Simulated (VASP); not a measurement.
The input files of a VASP run:

### INCAR
```
SYSTEM = NbO
PREC = Accurate; ENCUT = 400; LREAL = .False.
LASPH = .True.
EDIFF = 1E-6; NELM = 100; ALGO = Normal
LMAXMIX = 4
ISMEAR = 0; SIGMA = 0.2
ISIF = 2
LWAVE = .False.; LCHARG = .False.
```

File KPOINTS:
```
Automatic mesh
0
Gamma
4 4 4
0 0 0
```

### POSCAR
```
NbO
1.0
  4.2103000000   0.0000000000   0.0000000000
  0.0000000000   4.2103000000   0.0000000000
  0.0000000000   0.0000000000   4.2103000000
Nb O
3 3
Direct
  0.0000000000   0.5000000000   0.5000000000
  0.5000000000   0.0000000000   0.5000000000
  0.5000000000   0.5000000000   0.0000000000
  0.5000000000   0.0000000000   0.0000000000
  0.0000000000   0.5000000000   0.0000000000
  0.0000000000   0.0000000000   0.5000000000
```

POTCAR, in this order: Nb_sv O (LDA.64 set). Program: vasp_std.

Task: Translate this LDA calculation to Quantum ESPRESSO's pw.x.

Result: One equivalent input (not run):
```
&CONTROL
  calculation = 'scf'
  pseudo_dir = './pseudo'
  outdir = './out'
  tprnfor = .true.
  tstress = .true.
/
&SYSTEM
  ibrav = 0
  nat = 6
  ntyp = 2
  ecutwfc = 84
  occupations = 'smearing'
  smearing = 'gaussian'
  degauss = 0.0147
  input_dft = 'pz'
/
&ELECTRONS
  conv_thr = 7.3e-08
  electron_maxstep = 100
/
ATOMIC_SPECIES
  Nb 92.906 Nb.upf
  O 15.999 O.upf
CELL_PARAMETERS angstrom
     4.2103000    0.0000000    0.0000000
     0.0000000    4.2103000    0.0000000
     0.0000000    0.0000000    4.2103000
ATOMIC_POSITIONS crystal
  Nb   0.0000000  0.5000000  0.5000000
  Nb   0.5000000  0.0000000  0.5000000
  Nb   0.5000000  0.5000000  0.0000000
  O    0.5000000  0.0000000  0.0000000
  O    0.0000000  0.5000000  0.0000000
  O    0.0000000  0.0000000  0.5000000
K_POINTS automatic
  4 4 4 0 0 0
```
What does not carry over: the potentials are each code's own (VASP's PAW set, PseudoDojo norm-conserving files in pw.x), so ENCUT and ecutwfc are chosen apart and not converted; conv_thr bounds pw.x's estimated SCF error, while EDIFF bounds the energy change between steps.

The structure comes from a measured NbO entry (Pm-3m) of the Crystallography Open Database, whose conditions weren't checked. The cell was not relaxed at this level. The k-mesh is coarse (spacing up to 0.37 per Å, 2π included), so the numbers may not be converged in it.
